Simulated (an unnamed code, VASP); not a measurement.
## SnCl2: VASP beside the unnamed code

Wanted: the spread between two codes on one cell, functional and k mesh. Of the first pair: The structure shown is the start of the unnamed-code relaxation below; VASP solves that cell, so the two are compared at the walk's first step.

Calculated with the unnamed code; plane waves, with VASP 6.6.1 beside it; PBE.

**1. The structure**

The cell holds 3 atoms: 1 Sn and 2 Cl. Its edges and angles: a = 4.050 Å, b = 4.050 Å, c = 29.200 Å, α = 90.0°, β = 90.0°, γ = 120.0°. Vacuum lies along c. The height across the vacuum is the one that the program set for its solve, not the one typed.

**2. The unnamed code: relaxation, PBE**

The unnamed code runs on its default PAW (the set named soft_2) files.

The two programs are compared at the cell with which this relaxation starts, whose forces are those of its first step.

File input.yaml:

```yaml
crystal:
  lattice:
    - [4.05, 0.0, 0.0]
    - [-2.025, 3.5074, 0.0]
    - [0.0, 0.0, 20.0]
  atoms:
    - { symbol: Sn, position: [0.0, 0.0, 0.5] }
    - { symbol: Cl, position: [0.333333, 0.666667, 0.5675] }
    - { symbol: Cl, position: [0.666667, 0.333333, 0.4325] }
  periodic: [true, true, false]
kpoints:
  mp_grid: { grid: [6, 6, 1] }
hamiltonian:
  xc: pbe
scf:
  occupations: { method: gaussian, width: 0.1 }
output:
  forces: true
  stress: true
  eigenvalues: true
relax:
  adjacent_minimum: "off"
  f_tol: 0.05
  max_steps: 80
  cell: { stress_2d_tol: 0.02 }
```

Command:

```
> dft run input.yaml --threads 8 --pin off --max-ram 14336MiB --backend cpu --events-out ev --progress --plain --runs-dir out
```

Numbers of over 12 decimals in the logs are rounded to 6 here.

The program printed:

```text
Warning: crystal.periodic: the lattice vector that does not repeat stood 0.000° off the slab's normal, 20.000 Å along it as the deck builds it. The run solves the slab on a vector along the normal, 29.200 Å long, with every atom where it was (on the deck's vector they left 17.30 Å outside them, and the widest stretch free of ions among them is 1.35 Å). A fractional position that the run reports is one of the run's ce [...]
Warning: the atoms were moved onto the symmetric positions of the space group found under crystal.symmetry.tolerance 1.0e-5 (fractional; no operation is sought that the atoms, as they stand in a round, miss by more than twice it, and no atom is moved by as much as it), and the run uses the moved positions. Before a round's move an operation carried an atom to 4.05e-6 Å from where it should land, the largest such dist [...]
[...]
Crystal: 3 atoms, lattice volume = 464.545 Å³
Basis set: ecut = 420 eV, 9031 PW (Γ), exchange–correlation on 60×60×400 points (8 copies of the dense FFT grid, shifted against one another)
iter 1 solved again at ethr=2.91e-5 eV; its pass at ethr=3.10e-3 eV (dr2=8.16e-3 eV) is discarded
SCF iter   1: F=—  HF=-8186.149720 eV  |F-HF|=—  |Δ(HF+E_count)|=         —  Δρ=9.79e-4  dr2=8.20e-3  ethr=2.91e-5  ⟨swp⟩=3.3  Hψ=1025  notcnv=0
preconditioner: auto → Resta (q_TF=auto, 1.708 Å⁻¹)  ε∞=1.5  [insulator: Δε(μ)=2.405 eV  Ē_g=9.956 eV  σ=0.100 eV  W_gap=1.00  n_scr=32 (ndim 8)  ℏωp=7.3 eV  f_vac=0.781  D(μ)=0.00/eV (n_scr^D=0)  ε∞_Penn≈1.5  vacuum switching on, ρ_ref=7.2e-3 e/Å³]
SCF iter   2: F=—  HF=-8186.147978 eV  |F-HF|=—  |Δ(HF+E_count)|=   1.74e-3  Δρ=5.02e-4  dr2=1.26e-3  ethr=2.91e-5  ⟨swp⟩=2.1  Hψ=169  notcnv=0
SCF iter   3: F=—  HF=-8186.147976 eV  |F-HF|=—  |Δ(HF+E_count)|=   2.78e-6  Δρ=1.59e-4  dr2=2.05e-4  ethr=4.49e-6  ⟨swp⟩=2.6  Hψ=231  notcnv=0
SCF iter   4: F=—  HF=-8186.147962 eV  |F-HF|=—  |Δ(HF+E_count)|=   1.37e-5  Δρ=5.17e-5  dr2=8.40e-6  ethr=7.32e-7  ⟨swp⟩=2.7  Hψ=215  notcnv=0
SCF iter   5: F=—  HF=-8186.147970 eV  |F-HF|=—  |Δ(HF+E_count)|=   7.80e-6  Δρ=1.54e-5  dr2=9.53e-7  ethr=3.00e-8  ⟨swp⟩=2.4  Hψ=223  notcnv=0
SCF iter   6: F=-8186.147971 eV  HF=-8186.147971 eV  |F-HF|=1.87e-8  |Δ(HF+E_count)|=   8.62e-7  Δρ=2.64e-6  dr2=3.04e-8  ethr=1.07e-9  ⟨swp⟩=10.6  Hψ=759  notcnv=0
SCF 5 converged in 6 iterations: F = -8186.147971 eV  dr2 = 3.04e-8
relax step   5: F+E_penalty+E_count = -8186.14797068 eV  Δ(F+E_penalty+E_count) = -1.914e-2 eV  max|allowed force component| = 2.453e-2 eV/Å  Δτ_max = 0.0721 Å  P = -0.012 N/m  Ω = 464.545 Å³  energy of the carried Pulay correction = -1.394e-3 eV  fix = [c, alpha, beta]  reactions: c -0.000 N/m  (6 SCF iters, dr2 threshold 3.00e-7 eV, accepted)
[...]
relax step   6: F+E_penalty+E_count = -8186.14820461 eV  Δ(F+E_penalty+E_count) = -2.339e-4 eV  max|allowed force component| = 7.205e-3 eV/Å  Δτ_max = 0.0113 Å  P = -0.017 N/m  Ω = 466.722 Å³  energy of the carried Pulay correction = -1.451e-3 eV  fix = [c, alpha, beta]  reactions: c -0.000 N/m  (8 SCF iters, accepted)
[...]
relax step   7: F+E_penalty+E_count = -8186.14950338 eV  Δ(F+E_penalty+E_count) = -1.299e-3 eV  max|allowed force component| = 7.897e-3 eV/Å  Δτ_max = 0.0000 Å  P = -0.016 N/m  Ω = 466.722 Å³  fix = [c, alpha, beta]  reactions: c -0.000 N/m  stress off target by 1.60e-2 N/m on what of the cell is left free  SCF on the basis re-selected at this cell (its energy is not comparable with the rows above)  (6 SCF iters)
basis re-selected at this cell: Δ(F+E_penalty+E_count) = -1.299e-3 eV, ΔP = +0.001 N/m vs the last step (what re-selecting the basis moved, of the pressure what is left beyond the Pulay correction that the steps carried, after the strain that the cell walked since its last selection, with what the two solves' SCF thresholds leave and, on support functions, any second-order correction that the steps lacked; it is no m [...]
SCF converged after 6 iterations
Free energy (F): -8186.149503 eV
Harris-Foulkes:  -8186.149503 eV  (|F-HF|=2.07e-9)
Internal energy: -8186.149503 eV  (E = F + TS)
E sigma→0 (E₀):  -8186.149503 eV
Fermi energy:    -5.596096 eV
--- Per-component energies (eV) ---
  E_band       = -487.036791
  E_kinetic    = 504.352090
  E_local      = -28003.872833  (includes V_loc(G=0)·N_el)
  E_nonlocal   = 23.550631
  E_hartree    = 13833.634498
  E_xc         = -597.118997
  E_vxc        = -339.576952  (∫ρ·V_xc dr)
  E_paw        = -5448.549200  (= ΣΔE_a)
  E_vpaw       = -338.758859  (= ΣTr[D̂ρ^β])
  E_aug_tail   = 0.000182  (compensation charges beyond the density's cutoff)
  E_ewald      = 11501.854127
  E_smearing   = -0.000000  (= −TS)
  E_closure    = -0.000000  (closes the sum)
  Σ components = -8186.149503   (vs F -8186.149503, Δ=0.00e0)
--- Forces (eV/Å), atoms counted from 1 ---
  atom   1  Sn     0.00000000     0.00000000     0.00000000
  atom   2  Cl     0.00000000    -0.00000000    -0.00789700
  atom   3  Cl     0.00000000     0.00000000     0.00789700
  max |Σ_I F_I| component: 5.26e-31 eV/Å
--- 2D stress c σ (N/m, compression-positive) ---
       -0.016005      -0.000000       0.000000
       -0.000000      -0.016005       0.000000
        0.000000       0.000000      -0.000000
  P = ½ c Tr σ = -0.0160 N/m
--- Band table (eV; the first three rows and the last of 7) ---
  k-point 0: bands = ["-27.3830", "-27.3691", "-27.3691", "-27.3600", "-27.3600", "-21.0091", "-20.6031", "-12.2478", "-8.8091", "-8.8091", "-8.7149", "-8.7149", "-8.4470", "-7.5681", "-4.4069", "-2.7242", "-2.7242", "-0.5107"]
  k-point 1: bands = ["-27.3813", "-27.3729", "-27.3695", "-27.3610", "-27.3567", "-20.9398", "-20.5741", "-12.3823", "-9.3786", "-9.0997", "-8.8853", "-8.5983", "-8.4386", "-7.2253", "-3.8929", "-2.8966", "-2.4971", "-0.1515"]
  k-point 2: bands = ["-27.3826", "-27.3774", "-27.3705", "-27.3616", "-27.3501", "-20.7801", "-20.5302", "-12.6944", "-10.0360", "-9.4323", "-9.0829", "-8.5889", "-8.4575", "-7.0810", "-3.5438", "-2.2602", "-2.1194", "0.3886"]
  k-point 6: bands = ["-27.3787", "-27.3787", "-27.3747", "-27.3554", "-27.3554", "-20.5755", "-20.5755", "-12.8883", "-10.0325", "-10.0325", "-9.5804", "-8.5232", "-8.5232", "-6.7882", "-2.3408", "-2.3408", "-2.1826", "1.2088"]
--- Relaxed structure (6 steps of the walk, 6 accepted, 1 SCFs on fresh bases) ---
  F+E_penalty+E_count = -8186.14950338 eV   max|allowed force component| = 7.897e-3 eV/Å   (the final SCF, on the basis selected at the relaxed cell)
  cell:  # Å, volume = 466.7215 Å³
    - [4.296078, 0, 0]
    - [-2.148039, 3.720513, 0]
    - [0, 0, 29.200000]
  atoms:
    - { symbol: Sn, position: [0, 0, 0.342466] }
    - { symbol: Cl, position: [0.333333, 0.666667, 0.393490] }
    - { symbol: Cl, position: [0.666667, 0.333333, 0.291442] }
```

Elapsed: 4.7 s, on 8 threads of Arm Neoverse V2, shared host.

In the SCF lines HF is the Harris–Foulkes energy and dr2 the Hartree energy of the density residual, in eV; the loop may stop once dr2 is under the threshold and the program's other checks hold. Hψ counts applications of the Hamiltonian.

**3. VASP: single point, PBE, start cell, pair 1**

The same cell, functional, mesh and smearing now go to VASP, with its own data sets.

Lines of VASP's logs that name or quote its potential files are left out.

File INCAR:

```
SYSTEM = SnCl2
PREC = Accurate
ENCUT = 400
EDIFF = 1E-06
NELM = 120
ISMEAR = 0
SIGMA = 0.1
LREAL = .FALSE.
ALGO = Normal
GGA = PE
NBANDS = 20
LORBIT = 11
LWAVE = .FALSE.
LCHARG = .FALSE.
ISIF = 2
LDIPOL = .TRUE.
IDIPOL = 3
DIPOL = 0.5 0.5 0.342
LVHAR = .TRUE.
LASPH = .TRUE.
GGA_COMPAT = .FALSE.
EFERMI = MIDGAP
NELMDL = -8
KPAR = 2
```

File POSCAR:

```
SnCl2
1.0
    4.0499980000      0.0000000000      0.0000000000
   -2.0249990000      3.5074010000      0.0000000000
    0.0000000000      0.0000000000     29.2000000000
Sn Cl
1 2
Direct
    0.0000000000      0.0000000000      0.3424657534
    0.3333334284      0.6666668567      0.3886986301
    0.6666667142      0.3333334284      0.2962328767
```

File KPOINTS:

```
Automatic mesh
0
Gamma
6 6 1
0 0 0
```

The projector-augmented-wave data sets are Sn_d and Cl (PBE family, release 64).

Command:

```
> mpirun -np 2 vasp_std
```

The program printed:

```text
[banner, memory and clock lines left out]
running    2 mpi-ranks, on    1 nodes
 distrk:  each k-point on    1 cores,    2 groups
 distr:  one band on    1 cores,    1 groups

 POSCAR found type information on POSCAR SnCl
 POSCAR found :  2 types and       3 ions
 LDA part: xc-table for (Slater+PW92), standard interpolation
 POSCAR, INCAR and KPOINTS ok, starting setup
 FFT: planning ... GRIDC
 FFT: planning ... GRID_SOFT
 FFT: planning ... GRID
 WAVECAR not read
 entering main loop
       N       E                     dE             d eps       ncg     rms          rms(c)
DAV:   1     0.209014489818E+03    0.20901E+03   -0.99459E+03   336   0.860E+02
DAV:   2     0.216166476353E+02   -0.18740E+03   -0.18291E+03   392   0.218E+02
DAV:   3    -0.918202667167E+01   -0.30799E+02   -0.30530E+02   356   0.972E+01
DAV:   4    -0.102994656041E+02   -0.11174E+01   -0.11154E+01   384   0.236E+01
DAV:   5    -0.103177045729E+02   -0.18239E-01   -0.18237E-01   360   0.321E+00
DAV:   6    -0.103185992168E+02   -0.89464E-03   -0.89464E-03   408   0.695E-01
DAV:   7    -0.103186496588E+02   -0.50442E-04   -0.50442E-04   392   0.133E-01
DAV:   8    -0.103186499911E+02   -0.33225E-06   -0.33229E-06   412   0.124E-02    0.759E+00
DAV:   9    -0.996417397060E+01    0.35448E+00   -0.87594E-01   416   0.617E+00    0.453E+00
DAV:  10    -0.996271558605E+01    0.14584E-02   -0.31969E-01   328   0.305E+00    0.128E+00
DAV:  11    -0.996098769659E+01    0.17279E-02   -0.51254E-02   404   0.180E+00    0.238E-01
DAV:  12    -0.996135274784E+01   -0.36505E-03   -0.31038E-03   324   0.443E-01    0.898E-02
DAV:  13    -0.996152838765E+01   -0.17564E-03   -0.37899E-04   348   0.108E-01    0.391E-02
DAV:  14    -0.996158446780E+01   -0.56080E-04   -0.54584E-05   364   0.522E-02    0.106E-02
DAV:  15    -0.996160607321E+01   -0.21605E-04   -0.12520E-05   352   0.232E-02    0.541E-03
DAV:  16    -0.996161486399E+01   -0.87908E-05   -0.91218E-07   300   0.740E-03    0.149E-03
DAV:  17    -0.996161973373E+01   -0.48697E-05   -0.55602E-07   296   0.509E-03    0.928E-04
DAV:  18    -0.996162288332E+01   -0.31496E-05   -0.79104E-08   264   0.170E-03    0.563E-04
DAV:  19    -0.996163004711E+01   -0.71638E-05   -0.23236E-07   268   0.239E-03    0.399E-04
DAV:  20    -0.996163192381E+01   -0.18767E-05   -0.32685E-08   280   0.111E-03    0.304E-04
DAV:  21    -0.996163402664E+01   -0.21028E-05   -0.60393E-08   268   0.104E-03    0.228E-04
DAV:  22    -0.996163444054E+01   -0.41391E-06   -0.55472E-09   256   0.411E-04
   1 F= -.99616344E+01 E0= -.99616344E+01  d E =-.374340E-35
```

Parts of OUTCAR (step 3):

```text
ion  position               nearest neighbor table
   1  0.000  0.000  0.342-   3 2.70   2 2.70   2 2.70   3 2.70   3 2.70   2 2.70
   2  0.333  0.667  0.389-   1 2.70   1 2.70   1 2.70
   3  0.667  0.333  0.296-   1 2.70   1 2.70   1 2.70

  LATTYP: Found a hexagonal cell.
 ALAT       =     4.0499980000
 C/A-ratio  =     7.2098801036

 Subroutine GETGRP returns: Found 12 space group operations
 (whereof  6 operations were pure point group operations)

The static configuration has the point symmetry C_3v.
 The point group associated with its full space group is D_3d.

 Found      7 irreducible k-points:

   k-points           NKPTS =      7   k-points in BZ     NKDIM =      7   number of bands    NBANDS=     20

   dimension x,y,z NGX =    28 NGY =   28 NGZ =  192
   dimension x,y,z NGXF=    56 NGYF=   56 NGZF=  384

   ENCUT  =  400.0 eV  29.40 Ry    5.42 a.u.   6.60  6.60 47.62*2*pi/ulx,y,z

   NELECT =      28.0000    total number of electrons

 k-points in reciprocal lattice and weights: Automatic mesh
   0.00000000  0.00000000  0.00000000       0.028
   0.16666667  0.00000000  0.00000000       0.167
   0.33333333  0.00000000  0.00000000       0.167
   0.50000000  0.00000000  0.00000000       0.083
   0.16666667  0.16666667  0.00000000       0.167
   0.33333333  0.16666667  0.00000000       0.333
   0.33333333  0.33333333  0.00000000       0.056

 dipolmoment           0.000000      0.000000      0.000002 electrons x Angstroem

 average (electrostatic) potential at core
       1-110.4107       2 -99.4669       3 -99.4669

 E-fermi :  -3.0017

 k-point     1 :       0.0000    0.0000    0.0000
  band No.  band energies     occupation
    ...
     10      -7.1820      2.00000
     11      -7.0591      2.00000
     12      -7.0591      2.00000
     13      -6.6904      2.00000
     14      -5.1169      2.00000
     15      -2.1287      0.00000
     16      -0.1458      0.00000
     17      -0.1458      0.00000
     18       1.3599      0.00000
     19       1.4219      0.00000
    ...

 k-point     2 :       0.1667    0.0000    0.0000
  band No.  band energies     occupation
    ...
     10      -7.6017      2.00000
     11      -7.2699      2.00000
     12      -6.8701      2.00000
     13      -6.6479      2.00000
     14      -4.5855      2.00000
     15      -1.4985      0.00000
     16      -0.2878      0.00000
     17       0.2357      0.00000
     18       1.6762      0.00000
     19       1.8140      0.00000
    ...

 k-point     3 :       0.3333    0.0000    0.0000
  band No.  band energies     occupation
    ...
     10      -8.0593      2.00000
     11      -7.4854      2.00000
     12      -6.8363      2.00000
     13      -6.6796      2.00000
     14      -4.3530      2.00000
     15      -1.0375      0.00000
     16       0.8239      0.00000
     17       0.8837      0.00000
     18       2.3637      0.00000
     19       2.5750      0.00000
    ...

  Total        5.5279985      5.5279980      3.7466098      0.0000000      0.0000000      0.0000000
  in kB       21.3528286     21.3528268     14.4719137      0.0000000      0.0000000      0.0000000
  external PRESSURE =      19.0591897 kB  Pullay stress =       0.0000000 kB

  energy-cutoff  :      400.00
  volume of cell :      414.79
      direct lattice vectors                 reciprocal lattice vectors
     4.049998000  0.000000000  0.000000000     0.246913702  0.142555699  0.000000000
    -2.024999000  3.507401000  0.000000000     0.000000000  0.285111397  0.000000000
     0.000000000  0.000000000 29.200000000     0.000000000  0.000000000  0.034246575

 POSITION                                       TOTAL-FORCE (eV/Angst)
 -----------------------------------------------------------------------------------
      0.00000      0.00000     10.00000         0.000000      0.000000      0.000000
      0.00000      2.33827     11.35000         0.000000     -0.000000      1.403537
      2.02500      1.16913      8.65000        -0.000000     -0.000000     -1.403537
 -----------------------------------------------------------------------------------
    total drift:                               -0.000000     -0.000932      0.000028

  FREE ENERGIE OF THE ION-ELECTRON SYSTEM (eV)
  ---------------------------------------------------
  free  energy   TOTEN  =        -9.9616344405 eV

  energy  without entropy=       -9.9616344405  energy(sigma->0) =       -9.96163444

 vacuum level on the upper side and lower side of the slab         1.793         1.793

 total charge
# of ion       s       p       d       tot
------------------------------------------
    1        1.508   0.560  10.034  12.103
    2        1.609   3.528   0.000   5.137
    3        1.609   3.528   0.000   5.137
--------------------------------------------------
tot          4.725   7.617  10.034  22.376

[... 3 further parts left out ...]
```

The run ends at a pressure of 1.91 GPa, with forces up to 1.4 eV/Å.

**4. Comparison**

Known differences besides the potentials themselves: the unnamed code cuts the interaction across the vacuum, VASP repeats the sheet with a dipole correction (LDIPOL); the unnamed code takes its cutoff from its data sets, VASP runs at 400 eV. Total energies have different zeros and are not compared.

Forces (eV/Å; atoms numbered as in POSCAR):

```csv
atom,"unnamed code x, y, z","VASP x, y, z"
Sn1,"0.000, 0.000, 0.000","0.000, 0.000, 0.000"
Cl2,"0.000, 0.000, 1.399","0.000, 0.000, 1.404"
Cl3,"0.000, 0.000, -1.399","0.000, 0.000, -1.404"
```

The forces differ by 2.3 meV/Å r.m.s., which is 0.3 % of the r.m.s. force of 0.662 eV/Å (both taken over all components). Where the cell holds vacuum, a pressure given here is an average over it and none of the material.

**5. The unnamed code: relaxation, PBE**

This run makes the geometry at which the two programs are then compared.

The structure compared here is the end of the unnamed-code relaxation.

This is the run of step 2 again, met here at its other cell.

**6. VASP: single point, PBE, relaxed cell, pair 2**

The same cell, functional, mesh and smearing now go to VASP, with its own data sets.

INCAR is that of step 3.

File POSCAR:

```
SnCl2
1.0
    4.2960782724      0.0000000000      0.0000000000
   -2.1480391362      3.7205129206      0.0000000000
    0.0000000000      0.0000000000     29.2000000000
Sn Cl
1 2
Direct
    0.0000000000      0.0000000000      0.3424657534
    0.3333333333      0.6666666667      0.3934897718
    0.6666666667      0.3333333333      0.2914417350
```

KPOINTS is that of step 3.

Command:

```
> mpirun -np 2 vasp_std
```

The program printed:

```text
[... set-up lines as in an earlier step ...]
 entering main loop
       N       E                     dE             d eps       ncg     rms          rms(c)
DAV:   1     0.205831896826E+03    0.20583E+03   -0.96676E+03   336   0.831E+02
DAV:   2     0.267631162439E+02   -0.17907E+03   -0.17408E+03   388   0.211E+02
DAV:   3    -0.952650707631E+01   -0.36290E+02   -0.35962E+02   348   0.978E+01
DAV:   4    -0.110111751284E+02   -0.14847E+01   -0.14826E+01   332   0.265E+01
[...]
DAV:  21    -0.104401526084E+02   -0.11440E-05   -0.74229E-08   220   0.146E-03    0.964E-04
DAV:  22    -0.104401537304E+02   -0.11220E-05   -0.11967E-07   268   0.179E-03    0.999E-04
DAV:  23    -0.104401540191E+02   -0.28862E-06   -0.99395E-09   208   0.538E-04
   1 F= -.10440154E+02 E0= -.10440154E+02  d E =-.120684E-63
```

Hardware: 2 MPI ranks of Intel Xeon Platinum 8559C (Emerald Rapids), shared host.

OUTCAR, selected parts (step 6):

```text
  Total       -0.0551081     -0.0551081     -0.0594154      0.0000000      0.0000000      0.0000000
  in kB       -0.1891769     -0.1891769     -0.2039633      0.0000000      0.0000000      0.0000000
  external PRESSURE =      -0.1941057 kB  Pullay stress =       0.0000000 kB

 POSITION                                       TOTAL-FORCE (eV/Angst)
 -----------------------------------------------------------------------------------
      0.00000      0.00000     10.00000         0.000000      0.000000     -0.000000
     -0.00000      2.48034     11.48990        -0.000000      0.000000     -0.005808
      2.14804      1.24017      8.51010        -0.000000     -0.000000      0.005808
 -----------------------------------------------------------------------------------
    total drift:                               -0.000000     -0.000000     -0.000078

  FREE ENERGIE OF THE ION-ELECTRON SYSTEM (eV)
  ---------------------------------------------------
  free  energy   TOTEN  =       -10.4401540191 eV

  energy  without entropy=      -10.4401540191  energy(sigma->0) =      -10.44015402

[... 1 part as in an earlier step ...]

[... 2 further parts left out ...]
[key lines of the parts left out:]
E-fermi :  -3.9408
```

The run ends at a pressure of -0.02 GPa, with forces up to 0.0058 eV/Å.

**7. Side by side**

Both answers:

```csv
quantity,unnamed code,VASP,difference
gap on the k mesh (eV),2.381,2.382,0.000
```

The largest component of a force difference here is 2 meV/Å. A gap on the mesh is an upper bound, since the band edges may lie between its points. Where the cell holds vacuum, a pressure given here is an average over it and none of the material.

(Part 1 of 2 ends here.)

[Lines on the potential files, build, host, timing and source positions are cut from VASP's logs without a mark.]

[Logs are printed without paths, hosts, clocks, repeated set-up lines and the standing remarks that a program may print on its own settings, such as how far it seeks lower states.]

[Hosts, paths, dates, database ids (printed as entryN), source tags and the programs' standing remarks are cut or masked in the printed files.]

[VASP runs that did not converge can be left out without a line of their own.]
